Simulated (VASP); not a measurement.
# Si37PO30 (an interface model) in VASP: single point with PBE

Aim: the single point of Si37PO30 (an interface model) with PBE.

All numbers are computed with VASP 6.6.1; they aren't measurements. Logs are shortened: lines on timing, memory, paths and dates and some standing lists are left out, and cuts for length are marked.

## Step 1: The structure

The cell holds a interface, 68 atoms: a = 7.680 Å, b = 7.680 Å, c = 19.869 Å, α = 101.81°, β = 89.90°, γ = 90.00°.

The cell was built by a generator and needn't be a form met in nature.

## Step 2: Single point, PBE

Contents of INCAR:

```
SYSTEM = Si37PO30
ALGO = Normal
EDIFF = 1E-6
ENCUT = 400
GGA = PE
ISIF = 2
ISMEAR = 0
LASPH = .True.
LCHARG = .False.
LREAL = .False.
LWAVE = .False.
NBANDS = 206
NELECT = 332
NELM = 60
PREC = Accurate
SIGMA = 0.02
```

Contents of KPOINTS:

```
k-points
0
Gamma
  2 2 1
  0 0 0
```

Contents of POSCAR:

```
Si37PO30
1.0
    7.6799969400      0.0000352300      0.0068515500
    0.0000352300      7.6795939000     -0.0789777700
    0.0173134200     -3.8655216700     19.4891854700
P Si O
1 37 30
Direct
    0.4991337900      0.3903045700      0.2971805800
    0.3279103400      0.2377303700      0.0250998800
    0.1709329600      0.7659116300      0.0197232600
    0.7291293000      0.2427706800      0.0057920900
    0.7856863000      0.7178535700      0.0081065800
    0.2509378100      0.5132896600      0.9386390900
    0.2465874400      0.0236059800      0.9273508900
    0.7487396100      0.4489364500      0.9321915400
    0.7650480600      0.9534853100      0.9405056400
    0.4984759300      0.4477038600      0.8653605300
    0.5071008600      0.9281282700      0.8694787800
    0.0017974500      0.4352757100      0.8652516800
    0.9954331200      0.9628122600      0.8583371900
    0.5029286600      0.6523039100      0.7915390500
    0.4924134600      0.1528522900      0.8010983400
    0.0050920500      0.6621046600      0.7992778300
    0.9892001300      0.1624827800      0.7852228900
    0.7604855800      0.6277524900      0.7251655300
    0.7288522800      0.1167650800      0.7226381300
    0.2454119600      0.6086149200      0.7247152700
    0.2545963700      0.1212912900      0.7240824600
    0.7465224200      0.8297287800      0.6480352900
    0.7462061500      0.3389420000      0.6591803800
    0.2479007600      0.8311261300      0.6604795200
    0.2520428100      0.3252213800      0.6474985800
    0.0125601000      0.8399046100      0.5864904600
    0.9850316200      0.2504935000      0.5864928300
    0.4824693800      0.7509492700      0.5856434300
    0.5138718300      0.3425979000      0.5840237600
    0.0188501800      0.2915567000      0.1225097000
    0.4868627000      0.7996969600      0.1216325200
    0.2476097000      0.5956491500      0.2108289500
    0.7481342100      0.0934448800      0.2077964900
    0.9979728400      0.8937148400      0.2975111900
    0.7485980600      0.6881079700      0.3853394100
    0.2482435300      0.1892618800      0.3854156600
    0.9993615200      0.4858237500      0.4733142700
    0.4979832900      0.9866406900      0.4729106700
    0.2759761700      0.4331614000      0.0109652900
    0.1282349700      0.9232121200      0.9795560200
    0.0843556000      0.4819673500      0.1692678500
    0.9085816600      0.1639267400      0.1646199200
    0.5880144000      0.9754037200      0.1654290200
    0.4103321900      0.6630906200      0.1680304300
    0.3426235500      0.4646694600      0.2548980900
    0.1541342100      0.7752197800      0.2543496700
    0.8448575400      0.9651497500      0.2526513100
    0.6510236800      0.2706393900      0.2515511100
    0.5965621600      0.5670839100      0.3411227100
    0.4046592900      0.2589216400      0.3416247800
    0.0925126200      0.0722371700      0.3417713100
    0.9021812800      0.7627191300      0.3417125900
    0.8412058900      0.5500745800      0.4283865600
    0.6543419100      0.8714785900      0.4279141600
    0.3385347800      0.0497878000      0.4283642400
    0.1577529800      0.3748262100      0.4280076600
    0.2035168300      0.2035857500      0.0891076300
    0.8830767900      0.3204993900      0.0622113200
    0.6317370500      0.7082239900      0.0653264900
    0.3147122200      0.8438503600      0.0793489100
    0.5365273900      0.2407143200      0.0457807200
    0.9760977400      0.7283683500      0.0498773600
    0.0631764200      0.6732325100      0.5221250300
    0.9357747800      0.3495961000      0.5221137900
    0.9998354000      0.0302031300      0.5580078900
    0.5657627600      0.1748044100      0.5201849300
    0.4320439400      0.8547804400      0.5229086700
    0.4955657800      0.5314481400      0.5549410500
```

Potentials or basis: VASP PAW PBE potentials, release 64 (P, Si, O).

Launch:

```sh
$ cat potpaw_PBE.64/P/POTCAR potpaw_PBE.64/Si/POTCAR potpaw_PBE.64/O/POTCAR > POTCAR
$ mpirun -np 1 vasp_std > vasp.out
```

OUTCAR:

```text
SYSTEM = Si37PO30
   EDIFF = 1E-6
   ENCUT = 400
   GGA = PE
   ISIF = 2
   ISMEAR = 0
   LASPH = .True.
   LREAL = .False.
   NELECT = 332
   NELM = 60
   PREC = Accurate

 ion  position               nearest neighbor table
   1  0.499  0.390  0.297-  45 1.64  49 1.64  48 1.64  50 1.64
   2  0.328  0.238  0.025-  39 1.63  57 1.65  61 1.65   7 2.36  30 3.03   6 3.04   4 3.11
   3  0.171  0.766  0.020-  40 1.61  60 1.64  62 1.66   6 2.34   5 2.99   7 3.02  31 3.14
   4  0.729  0.243  0.006-  58 1.66  61 1.68   9 2.35   8 2.37   2 3.11
   5  0.786  0.718  0.008-  59 1.65  62 1.68   8 2.31   9 2.47   3 2.99
   6  0.251  0.513  0.939-  39 1.69   3 2.34  10 2.38  12 2.41   2 3.04
   7  0.247  0.024  0.927-  40 1.68  11 2.35   2 2.36  13 2.36   3 3.02
   8  0.749  0.449  0.932-   5 2.31  10 2.34  12 2.34   4 2.37
   9  0.765  0.953  0.941-   4 2.35  13 2.42  11 2.42   5 2.47
  10  0.498  0.448  0.865-   8 2.34  14 2.36  15 2.36   6 2.38
  11  0.507  0.928  0.869-   7 2.35  14 2.35  15 2.41   9 2.42
  12  0.002  0.435  0.865-   8 2.34  17 2.36  16 2.38   6 2.41
  13  0.995  0.963  0.858-  17 2.32   7 2.36  16 2.37   9 2.42
[... 12 lines left out ...]
  26  0.013  0.840  0.586-  63 1.66  65 1.67  24 2.34  22 2.39
  27  0.985  0.250  0.586-  64 1.66  65 1.67  23 2.35  25 2.39
  28  0.482  0.751  0.586-  67 1.66  68 1.67  24 2.33  22 2.39  29 3.14
  29  0.514  0.343  0.584-  66 1.66  68 1.67  23 2.33  25 2.39  28 3.14  38 3.15
  30  0.019  0.292  0.123-  58 1.64  41 1.64  42 1.65  57 1.65   2 3.03
  31  0.487  0.800  0.122-  59 1.63  60 1.64  44 1.64  43 1.64   3 3.14
  32  0.248  0.596  0.211-  45 1.64  46 1.64  41 1.65  44 1.65
  33  0.748  0.093  0.208-  48 1.64  47 1.64  42 1.65  43 1.65
  34  0.998  0.894  0.298-  46 1.64  47 1.64  52 1.64  51 1.64
  35  0.749  0.688  0.385-  49 1.63  52 1.63  54 1.65  53 1.65
  36  0.248  0.189  0.385-  50 1.63  51 1.64  55 1.65  56 1.65
  37  0.999  0.486  0.473-  63 1.64  64 1.64  56 1.64  53 1.64
  38  0.498  0.987  0.473-  67 1.64  66 1.64  54 1.64  55 1.64  29 3.15
  39  0.276  0.433  0.011-   2 1.63   6 1.69
  40  0.128  0.923  0.980-   3 1.61   7 1.68
  41  0.084  0.482  0.169-  30 1.64  32 1.65
  42  0.909  0.164  0.165-  30 1.65  33 1.65
  43  0.588  0.975  0.165-  31 1.64  33 1.65
  44  0.410  0.663  0.168-  31 1.64  32 1.65
[... 22 lines left out ...]
  67  0.432  0.855  0.523-  38 1.64  28 1.66
  68  0.496  0.531  0.555-  29 1.67  28 1.67

  LATTYP: Found a triclinic cell.
 ALAT       =    10.8611601543
 B/A-ratio  =     0.7071067812
 C/A-ratio  =     2.5016667510
 COS(alpha) =     0.0012764544
 COS(beta)  =     0.4946948501
 COS(gamma) =     0.7071067811

  Lattice vectors:

 A1 = (  -7.6800321700,  -7.6796291300,   0.0721262200)
 A2 = (  -7.6799969400,  -0.0000352300,  -0.0068515500)
 A3 = (  -0.0174191100, -19.1732600300, -19.2522521600)

Analysis of symmetry for initial positions (statically):
=====================================================================
 Subroutine PRICEL returns:
 Original cell was already a primitive cell.

 Routine SETGRP: Setting up the symmetry group for a
 triclinic supercell.

 Subroutine GETGRP returns: Found  1 space group operations
 (whereof  1 operations were pure point group operations)
 out of a pool of  2 trial point group operations.

The static configuration has the point symmetry C_1 .

Analysis of symmetry for dynamics (positions and initial velocities):
=====================================================================
 Subroutine PRICEL returns:
 Original cell was already a primitive cell.

 Routine SETGRP: Setting up the symmetry group for a
 triclinic supercell.

 Subroutine GETGRP returns: Found  1 space group operations
 (whereof  1 operations were pure point group operations)
 out of a pool of  2 trial point group operations.

The dynamic configuration has the point symmetry C_1 .

 Subroutine INISYM returns: Found  1 space group operations
 (whereof  1 operations are pure point group operations),
 and found     1 'primitive' translations

----------------------------------------------------------------------------------------

                                     Primitive cell

[... 165 lines left out ...]

  Length of vectors
     0.065104270  0.066511578  0.051418163

  Shift w.r.t. Gamma in fractional coordinates (k-lattice)
     0.000000000  0.000000000  0.000000000

 Subroutine IBZKPT returns following result:
 ===========================================

 Found      4 irreducible k-points:

 Following reciprocal coordinates:
            Coordinates               Weight
  0.000000  0.000000  0.000000      1.000000
  0.500000  0.000000 -0.000000      1.000000
 -0.000000  0.500000  0.000000      1.000000
  0.500000  0.500000  0.000000      1.000000
   k-points           NKPTS =      4   k-points in BZ     NKDIM =      4   number of bands    NBANDS=    206
   number of dos      NEDOS =    301   number of ions     NIONS =     68
   total plane-waves  NPLWV = 350000
   dimension x,y,z NGX =    50 NGY =   50 NGZ =  140
   dimension x,y,z NGXF=   100 NGYF=  100 NGZF=  280
   ions per type =               1  37  30
   NGX,Y,Z   is equivalent  to a cutoff of  10.82, 10.82, 11.71 a.u.
   NGXF,Y,Z  is equivalent  to a cutoff of  21.65, 21.65, 23.43 a.u.
 SYSTEM =  Si37PO30
   PREC   = accura    normal or accurate (medium, high low for compatibility)
   ISTART =      0    job   : 0-new  1-cont  2-samecut
   ICHARG =      2    charge: 1-file 2-atom 10-const
   ISPIN  =      1    spin polarized calculation?
   LNONCOLLINEAR =      F non collinear calculations
   LSORBIT =      F    spin-orbit coupling
   LASPH  =      T    aspherical Exc in radial PAW
   ENCUT  =  400.0 eV  29.40 Ry    5.42 a.u.  12.52 12.52 32.40*2*pi/ulx,y,z
   NELM   =     60;   NELMIN=  2; NELMDL= -5     # of ELM steps
   EDIFF  = 0.1E-05   stopping-criterion for ELM
   LREAL  =      F    real-space projection
   EDIFFG = 0.1E-04   stopping-criterion for IOM
   NSW    =      0    number of steps for IOM
   IBRION =     -1    ionic relax: 0-MD 1-quasi-New 2-CG
   NFREE  =      0    steps in history (QN), initial steepest desc. (CG)
   ISIF   =      2    stress and relaxation
   ISYM   =      2    0-nonsym 1-usesym 2-fastsym
   POTIM  = 0.5000    time-step for ionic-motion
   TEBEG  =    0.0;   TEEND  =   0.0 temperature during run
   PSTRESS=    0.0 pullay stress
   NELECT =     332.0000    total number of electrons
   NUPDOWN=      -1.0000    fix difference up-down
   EMIN   =  10.00;   EMAX   =-10.00  energy-range for DOS
   EFERMI =   0.00;   METHOD = LEGACY
   ISMEAR =     0;   SIGMA  =   0.02  broadening in eV -4-tet -1-fermi 0-gaus
   EFERMI_NEDOS =   21; number of points for ismear=-14 and -15
   IALGO  =     38    algorithm
   IMIX   =      4    mixing-type and parameters
     AMIX     =   0.40;   BMIX     =  1.00
     AMIX_MAG =   1.60;   BMIX_MAG =  1.00
  volume/ion in A,a.u.               =      16.87       113.84
  Fermi-wavevector in a.u.,A,eV,Ry     =   1.082893  2.046371 15.954972  1.172657
  Thomas-Fermi vector in A             =   2.218946
   LORBIT       =      0    0 simple, 1 ext, 2 COOP (PROOUT), +10 PAW based schemes
   GGA     = PE    functional components
   LHFCALC =     F    Hartree Fock is set to
   AEXX    =    0.0000 exact exchange contribution
   IVDW    =     0    specifies the selected vdW correction
   LEPSILON=     F    determine dielectric tensor
   LRPA    =     F    only Hartree local field effects (RPA)
 non-spin polarized calculation
 Gauss-broadening in eV      SIGMA  =   0.02
  energy-cutoff  :      400.00
  volume of cell :     1147.11
 maximum number of plane-waves:     20859
   NGX = 25   NGY = 25   NGZ = 65

 number of electron     331.9999982 magnetization

 Free energy of the ion-electron system (eV)
  ---------------------------------------------------
  ext. energy  EPLUGINS =         0.00000000
  ---------------------------------------------------
  free energy    TOTEN  =      -470.88048967 eV

  energy without entropy =     -470.87919937  energy(sigma->0) =     -470.87984452

 E-fermi :   4.3642     XC(G=0):  -8.6601

 val. band max:        4.3398739840   @ k =   0.0000   0.0000   0.0000
 cond. band min:       4.3884595712   @ k =   0.0000   0.0000   0.0000
 fundamental gap:      0.0485855872
 Fermi energy:         4.3641667776

 k-point     1 :       0.0000    0.0000    0.0000
  band No.  band energies     occupation
      1     -20.8916      2.00000
      2     -19.3723      2.00000
      3     -19.3564      2.00000
      4     -19.2051      2.00000
      5     -18.4129      2.00000
      6     -17.8856      2.00000
[... 713 lines left out ...]
    177       6.9787      0.00000
    178       7.1276      0.00000
 [bands above 178 left out]

------------------------ aborting loop because EDIFF is reached ----------------------------------------

  FORCE on cell =-STRESS in cart. coord.  units (eV):
  Direction    XX          YY          ZZ          XY          YZ          ZX
  --------------------------------------------------------------------------------------
  -------------------------------------------------------------------------------------
  Total      -49.1529443    -40.7442611    -30.1189896      0.0157888     -0.5171544     -0.0911230
  in kB      -68.6521654    -56.9077151    -42.0673448      0.0220523     -0.7223121     -0.1272719
  external PRESSURE =     -55.8757418 kB  Pullay stress =       0.0000000 kB

 VOLUME and BASIS-vectors are now :
 -----------------------------------------------------------------------------
  energy-cutoff  :      400.00
  volume of cell :     1147.11
      direct lattice vectors                 reciprocal lattice vectors
     7.679996940  0.000035230  0.006851550     0.130208489 -0.000001791 -0.000116027
     0.000035230  7.679593900 -0.078977770    -0.000023687  0.130481371  0.025879941
     0.017313420 -3.865521670 19.489185470    -0.000045872  0.000528762  0.051415424

 POSITION                                       TOTAL-FORCE (eV/Angst)
 -----------------------------------------------------------------------------------
      3.83850      1.84864      5.76440        -0.022001      0.022612     -0.010091
      2.51879      1.72866      0.47265         0.136705      0.021939     -0.594965
      1.31313      5.80566      0.32507        -0.161289     -0.089049     -0.486482
      5.59982      1.84202      0.09871        -0.100903     -0.036855     -0.469799
      6.03423      5.48152      0.10668         0.127576      0.034672     -0.435247
      1.94347      0.31354     18.25449        -0.020811      0.095311     -0.121132
[... 60 lines left out ...]
      3.32718      4.54307     10.12652         0.025809      0.320587     -0.656823
      3.81557      1.93619     10.77677        -0.000597     -0.003279     -0.241295
 -----------------------------------------------------------------------------------
    total drift:                               -0.003103      0.002570     -0.001410

  FREE ENERGIE OF THE ION-ELECTRON SYSTEM (eV)
  ---------------------------------------------------
  free  energy   TOTEN  =      -470.8804896665 eV

  energy  without entropy=     -470.8791993719  energy(sigma->0) =     -470.87984452
```

It took 40 min on 1 thread of Intel Xeon Platinum 8488C (Sapphire Rapids), shared host; peak memory 0.93 GiB.

Results:

```
Free energy            : -470.8805 eV
Largest force          : 4.790 eV/Å
Band gap on the k mesh : 0.05 eV, direct
```

Forces in eV/Å, atoms in the order of the input:
```
P   -0.022  0.023 -0.010
Si   0.137  0.022 -0.595
Si  -0.161 -0.089 -0.486
Si  -0.101 -0.037 -0.470
Si   0.128  0.035 -0.435
Si  -0.021  0.095 -0.121
Si   0.039  0.035 -0.061
Si  -0.005  0.002  0.012
Si  -0.008  0.003  0.023
Si  -0.006  0.000 -0.001
Si  -0.003  0.003  0.004
Si   0.006  0.014  0.002
Si   0.005  0.017 -0.012
Si  -0.006  0.000  0.005
Si  -0.001  0.008 -0.002
Si  -0.001 -0.007  0.000
Si  -0.004 -0.003  0.006
Si  -0.003 -0.007 -0.003
Si   0.007  0.010 -0.005
Si   0.014  0.003 -0.007
Si   0.003 -0.002 -0.008
Si  -0.011 -0.004 -0.008
Si  -0.001  0.004  0.004
Si  -0.008  0.001  0.003
Si  -0.007  0.001 -0.004
Si  -0.042  0.143  0.407
Si   0.057 -0.131  0.412
Si   0.057 -0.112  0.466
Si  -0.052  0.119  0.471
Si   0.073 -0.038 -1.414
Si  -0.064 -0.001 -1.357
Si  -1.028  1.928 -2.046
Si   1.071 -1.963 -2.016
Si   0.000  0.007  0.001
Si   1.915  1.082  2.035
Si  -1.967 -0.985  2.031
Si  -0.004  0.014  1.363
Si   0.008  0.025  1.439
O    0.004 -0.096  0.256
O   -0.006 -0.017  0.134
O    0.543  0.209  0.855
O   -0.641 -0.169  0.853
O    0.351  0.640  0.829
O   -0.299 -0.629  0.849
O    2.964 -2.731  2.550
O    0.207 -0.281  0.156
O   -0.210  0.278  0.153
O   -2.911  2.774  2.603
O   -2.744 -2.962 -2.552
O    2.731  2.865 -2.598
O    0.276  0.199 -0.160
O   -0.277 -0.212 -0.156
O   -0.643  0.318 -0.857
O    0.199 -0.615 -0.856
O   -0.190  0.586 -0.877
O    0.639 -0.341 -0.842
O   -0.304  0.011  0.620
O    0.333 -0.036  0.655
O   -0.330  0.058  0.627
O    0.322 -0.022  0.589
O   -0.040 -0.006  0.287
O    0.034 -0.007  0.243
O   -0.039 -0.333 -0.625
O    0.038  0.323 -0.636
O    0.001 -0.004 -0.178
O   -0.026 -0.332 -0.647
O    0.026  0.321 -0.657
O   -0.001 -0.003 -0.241
```

Levels at points of the mesh, in eV from the valence-band top:
```tsv
k point	band 164	band 165	band 166	band 167	band 168	band 169
(0.00, 0.00, 0.00)	-0.58	-0.20	0.00	0.05	1.09	1.23
(0.50, 0.00, 0.00)	-0.69	-0.58	-0.16	0.19	1.31	1.75
(0.00, 0.50, 0.00)	-0.83	-0.20	-0.16	0.18	1.40	1.54
(0.50, 0.50, 0.00)	-1.10	-0.98	-0.94	0.17	1.67	1.70
```

Caveat: the cell is charged against a uniform background, so pressure and absolute levels hang on convention; the cutoff is under 1.25 times the usual one of these potentials, so pressure, stress and relaxed cells hold a basis-set (Pulay) error.
